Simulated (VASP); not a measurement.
# AlRh (Pm-3m) in VASP: further runs

Runs on AlRh. Level: PBEsol. Tasks: relaxation of cell and atoms, single point.

Everything below comes from runs of VASP 6.6.1. Logs are shortened: lines on timing, memory, paths and dates and some standing lists are left out, and cuts for length are marked.

## Step 1: The cell of the first run

Symmetry: Pm-3m, No. 221, cubic system. Conventional cell: a = 3.010 Å, b = 3.010 Å, c = 3.010 Å, α = 90.00°, β = 90.00°, γ = 90.00°. Al (site symmetry m-3m) has 8 Rh at 2.61 Å and 6 Al at 3.01 Å within 3.4 Å. Within 3.4 Å of Rh (site symmetry m-3m) lie 8 Al at 2.61 Å and 6 Rh at 3.01 Å.

## Step 2: Relaxation of cell and atoms, PBEsol

File INCAR:

```
PREC = Accurate ; ENCUT = 500
EDIFF = 1E-7 ; ISMEAR = -1
SIGMA = 0.1 ; LREAL = False
LASPH = True ; NELM = 120
ALGO = Normal ; ISIF = 3
LWAVE = False ; LCHARG = False
GGA = PS ; IBRION = 2
NSW = 80 ; EDIFFG = -0.01
GGA_COMPAT = False ; NELMIN = 4
```

File KPOINTS:

```
regular mesh
0
Gamma
  9 9 9
```

File POSCAR:

```
AlRh
1.0
    3.0100000000      0.0000000000      0.0000000000
    0.0000000000      3.0100000000      0.0000000000
    0.0000000000      0.0000000000      3.0100000000
Al Rh
1 1
Direct
    0.0000000000      0.0000000000      0.0000000000
    0.5000000000      0.5000000000      0.5000000000
```

Potentials or basis: VASP PAW PBE potentials, release 64 (Al, Rh_pv).

Run with:

```console
> cat potpaw_PBE.64/Al/POTCAR potpaw_PBE.64/Rh_pv/POTCAR > POTCAR
> mpirun -np 1 vasp_std > vasp.out
```

OUTCAR:

```text
PREC = Accurate
   ENCUT = 500
   EDIFF = 1E-7
   ISMEAR = -1
   LREAL = False
   LASPH = True
   NELM = 120
   ISIF = 3
   GGA = PS
   IBRION = 2
   NSW = 80
   EDIFFG = -0.01
   NELMIN = 4

 ion  position               nearest neighbor table
   1  0.000  0.000  0.000-   2 2.61   2 2.61   2 2.61   2 2.61   2 2.61   2 2.61   2 2.61   2 2.61

   2  0.500  0.500  0.500-   1 2.61   1 2.61   1 2.61   1 2.61   1 2.61   1 2.61   1 2.61   1 2.61

  LATTYP: Found a simple cubic cell.
 ALAT       =     3.0100000000

  Lattice vectors:

 A1 = (   3.0100000000,   0.0000000000,   0.0000000000)
 A2 = (   0.0000000000,   3.0100000000,   0.0000000000)
 A3 = (   0.0000000000,   0.0000000000,   3.0100000000)

Analysis of symmetry for initial positions (statically):
=====================================================================
 Subroutine PRICEL returns:
 Original cell was already a primitive cell.

 Routine SETGRP: Setting up the symmetry group for a
 simple cubic supercell.

 Subroutine GETGRP returns: Found 48 space group operations
 (whereof 48 operations were pure point group operations)
 out of a pool of 48 trial point group operations.

The static configuration has the point symmetry O_h .

Analysis of symmetry for dynamics (positions and initial velocities):
=====================================================================
 Subroutine PRICEL returns:
 Original cell was already a primitive cell.

 Routine SETGRP: Setting up the symmetry group for a
 simple cubic supercell.

 Subroutine GETGRP returns: Found 48 space group operations
 (whereof 48 operations were pure point group operations)
 out of a pool of 48 trial point group operations.

The dynamic configuration has the point symmetry O_h .

 Subroutine INISYM returns: Found 48 space group operations
 (whereof 48 operations are pure point group operations),
 and found     1 'primitive' translations

----------------------------------------------------------------------------------------

                                     Primitive cell

  volume of cell :      27.2709

  direct lattice vectors                    reciprocal lattice vectors
[... 97 lines left out ...]
   PSTRESS=    0.0 pullay stress
   NELECT =      18.0000    total number of electrons
   NUPDOWN=      -1.0000    fix difference up-down
   EMIN   =  10.00;   EMAX   =-10.00  energy-range for DOS
   EFERMI =   0.00;   METHOD = LEGACY
   ISMEAR =    -1;   SIGMA  =   0.10  broadening in eV -4-tet -1-fermi 0-gaus
   EFERMI_NEDOS =   21; number of points for ismear=-14 and -15
   IALGO  =     38    algorithm
   IMIX   =      4    mixing-type and parameters
     AMIX     =   0.40;   BMIX     =  1.00
     AMIX_MAG =   1.60;   BMIX_MAG =  1.00
  volume/ion in A,a.u.               =      13.64        92.02
  Fermi-wavevector in a.u.,A,eV,Ry     =   1.425386  2.693589 27.643302  2.031725
  Thomas-Fermi vector in A             =   2.545776
   LORBIT       =      0    0 simple, 1 ext, 2 COOP (PROOUT), +10 PAW based schemes
   GGA     = PS    functional components
   LHFCALC =     F    Hartree Fock is set to
   AEXX    =    0.0000 exact exchange contribution
   IVDW    =     0    specifies the selected vdW correction
   LEPSILON=     F    determine dielectric tensor
   LRPA    =     F    only Hartree local field effects (RPA)
 conjugate gradient relaxation of ions
 non-spin polarized calculation
  energy-cutoff  :      500.00
  volume of cell :       27.27
 maximum number of plane-waves:       739
 NGX is ok and might be reduce to    24
   NGX = 11   NGY = 11   NGZ = 11

--------------------------------------- Ionic step        1  -------------------------------------------

 number of electron      17.9999993 magnetization

 Free energy of the ion-electron system (eV)
  ---------------------------------------------------
  ext. energy  EPLUGINS =         0.00000000
  ---------------------------------------------------
  free energy    TOTEN  =       -14.39752852 eV

  energy without entropy =      -14.38114836  energy(sigma->0) =      -14.38933844

------------------------ aborting loop because EDIFF is reached ----------------------------------------

  FORCE on cell =-STRESS in cart. coord.  units (eV):
  Direction    XX          YY          ZZ          XY          YZ          ZX
  --------------------------------------------------------------------------------------
  -------------------------------------------------------------------------------------
  Total       -1.2454991     -1.2454991     -1.2454991     -0.0000000     -0.0000000      0.0000000
  in kB      -73.1736126    -73.1736126    -73.1736126     -0.0000000     -0.0000000      0.0000000
  external PRESSURE =     -73.1736126 kB  Pullay stress =       0.0000000 kB
[... 59 lines left out ...]
--------------------------------------- Ionic step        3  -------------------------------------------

 number of electron      17.9999997 magnetization

 Free energy of the ion-electron system (eV)
  ---------------------------------------------------
  ext. energy  EPLUGINS =         0.00000000
  ---------------------------------------------------
  free energy    TOTEN  =       -14.42136411 eV

  energy without entropy =      -14.40684187  energy(sigma->0) =      -14.41410299

 E-fermi :  11.5653     XC(G=0): -12.7897

 val. band max:       11.4810600660   @ k =   0.4444   0.4444   0.1111
 cond. band min:      11.7332421688   @ k =   0.4444   0.3333   0.0000
 fundamental gap:      0.2521821028
 Fermi energy:        11.5653423173

 k-point     1 :       0.0000    0.0000    0.0000
  band No.  band energies     occupation
      1     -35.0765      2.00000
      2     -35.0765      2.00000
      3     -35.0765      2.00000
      4       0.7253      2.00000
      5       6.5991      2.00000
      6       6.5991      2.00000
      7       9.9094      2.00000
      8       9.9094      2.00000
      9       9.9094      2.00000
     10      16.6772      0.00000
     11      16.6772      0.00000
     12      16.6772      0.00000
     13      21.2311      0.00000
[... 354 lines left out ...]
  band No.  band energies     occupation
      1     -35.2085      2.00000
      2     -35.1727      2.00000
      3     -35.0715      2.00000
      4       4.5921      2.00000
      5       6.5175      2.00000
      6       7.6800      2.00000
      7       8.1487      2.00000
      8       9.1909      2.00000
      9       9.7391      2.00000
     10      11.9570      0.03905
     11      16.0754      0.00000
     12      17.3188      0.00000
     13      20.1531      0.00000

 [... further k-points ...]
[... 5 lines left out ...]
  --------------------------------------------------------------------------------------
  -------------------------------------------------------------------------------------
  Total       -0.0172692     -0.0172692     -0.0172692      0.0000000      0.0000000     -0.0000000
  in kB       -1.0529728     -1.0529728     -1.0529728      0.0000000      0.0000000     -0.0000000
  external PRESSURE =      -1.0529728 kB  Pullay stress =       0.0000000 kB
[... 17 lines left out ...]
  FREE ENERGIE OF THE ION-ELECTRON SYSTEM (eV)
  ---------------------------------------------------
  free  energy   TOTEN  =       -14.4213641128 eV

  energy  without entropy=      -14.4068418663  energy(sigma->0) =      -14.41410299

 reached required accuracy - stopping structural energy minimisation
```

OSZICAR:

```text
N       E                     dE             d eps       ncg     rms          rms(c)
DAV:   1     0.121540446630E+03    0.12154E+03   -0.10442E+04   934   0.133E+03
DAV:   2    -0.128524538984E+02   -0.13439E+03   -0.12888E+03   995   0.353E+02
DAV:   3    -0.150081385540E+02   -0.21557E+01   -0.21385E+01  1173   0.485E+01
[... 28 lines left out ...]
DAV:   5    -0.144213020785E+02    0.66247E-03   -0.45705E-03  1020   0.602E-01    0.981E-02
DAV:   6    -0.144213659240E+02   -0.63845E-04   -0.27884E-04  1044   0.195E-01    0.169E-02
DAV:   7    -0.144213648665E+02    0.10575E-05   -0.25308E-05   970   0.563E-02    0.119E-02
DAV:   8    -0.144213640496E+02    0.81686E-06   -0.32529E-06   970   0.225E-02    0.146E-03
DAV:   9    -0.144213641128E+02   -0.63215E-07   -0.47401E-08   530   0.241E-03
   3 F= -.14421364E+02 E0= -.14414103E+02  d E =-.238356E-01
```

Wall time 24 s (1 thread of Intel Xeon 8481C, shared host); peak memory 0.15 GiB.

Results:

- Free energy: -14.4214 eV
- Relaxed volume: 13.14 Å³/atom
- Relaxed cell: a = 2.973 Å, b = 2.973 Å, c = 2.973 Å, α = 90.00°, β = 90.00°, γ = 90.00°
- Space group after relaxing (to 0.1 Å): Pm-3m (No. 221)
- Energy gained by relaxing: 11.9 meV/atom
- Ionic steps: 3
- Pressure after relaxing: -0.1 GPa
- Band gap on the k mesh: zero (bands 9 and 10 overlap by 1.98 eV)

The path:
| step | energy change (eV) | largest force (eV/Å) | pressure (GPa) | volume (Å³) |
| --- | --- | --- | --- | --- |
| 1 | 0.0000 | 0.0000 | -7.32 | 27.27 |
| 2 | 0.0288 | 0.0000 | 12.89 | 24.89 |
| 3 | -0.0238 | 0.0000 | -0.11 | 26.28 |

Final structure:
```
Al Rh
1.0
     2.97295    0.00000    0.00000
     0.00000    2.97295    0.00000
     0.00000    0.00000    2.97295
Al Rh
1 1
Direct
  0.00000 0.00000 0.00000
  0.50000 0.50000 0.50000
```

Levels at points of the mesh, in eV from the Fermi level:
| k point | band 7 | band 8 | band 9 | band 10 | band 11 | band 12 |
| --- | --- | --- | --- | --- | --- | --- |
| (0.00, 0.00, 0.00) | -1.66 | -1.66 | -1.66 | 5.11 | 5.11 | 5.11 |

Caveat: the PAW data sets were made with another functional, which shifts forces and pressure a little.

## Step 3: Single point, PBEsol

This run uses another cell than the first one, of 13.12 Å³/atom.

File INCAR:

```
SYSTEM = AlRh
PREC     = Accurate       ! precision mode
ENCUT    = 500            ! plane-wave cutoff, eV
EDIFF    = 1E-6           ! SCF threshold, eV
ISMEAR   = -1             ! smearing method
SIGMA    = 0.1            ! smearing width, eV
LREAL    = .FALSE.        ! projectors in reciprocal space
LASPH    = .TRUE.         ! aspherical terms in the spheres
NELM     = 120            ! most SCF steps
ALGO     = Normal         ! electronic algorithm
ISIF     = 2              ! what is computed and relaxed
LWAVE    = .FALSE.        ! write WAVECAR
LCHARG   = .FALSE.        ! write CHGCAR
GGA      = PS             ! functional
NBANDS   = 16             ! bands
GGA_COMPAT= .FALSE.
```

File KPOINTS:

```
regular mesh
0
G
  9 9 9
  0 0 0
```

File POSCAR:

```
AlRh
1.0
    2.9718887003      0.0000000000      0.0000000000
    0.0000000000      2.9718887003      0.0000000000
    0.0000000000      0.0000000000      2.9718887003
Al Rh
1 1
Direct
    0.0000000000      0.0000000000      0.0000000000
    0.5000000000      0.5000000000      0.5000000000
```

Potentials or basis: VASP PAW PBE potentials, release 64 (Al, Rh_pv).

Run with:

```console
> cat potpaw_PBE.64/Al/POTCAR potpaw_PBE.64/Rh_pv/POTCAR > POTCAR
> mpirun -np 1 vasp_std > vasp.out
```

It took 6.5 s on 1 thread of Intel Xeon 8481C, shared host; peak memory 0.14 GiB.

Results (log left out):

```yaml
Free_energy: -14.4210 eV
Pressure: 0.1 GPa
Band_gap_on_the_k_mesh: zero (bands 9 and 10 overlap by 1.98 eV)
```

Levels at points of the mesh, in eV from the Fermi level:
| k point | band 6 | band 7 | band 8 | band 9 | band 10 | band 11 | band 12 | band 13 |
| --- | --- | --- | --- | --- | --- | --- | --- | --- |
| (0.00, 0.00, 0.00) | -4.97 | -1.66 | -1.66 | -1.66 | 5.12 | 5.12 | 5.12 | 9.67 |

Caveat: the PAW data sets were made with another functional, which shifts forces and pressure a little.

The gap in the log of VASP goes by the Fermi energy; the results here count the filled bands.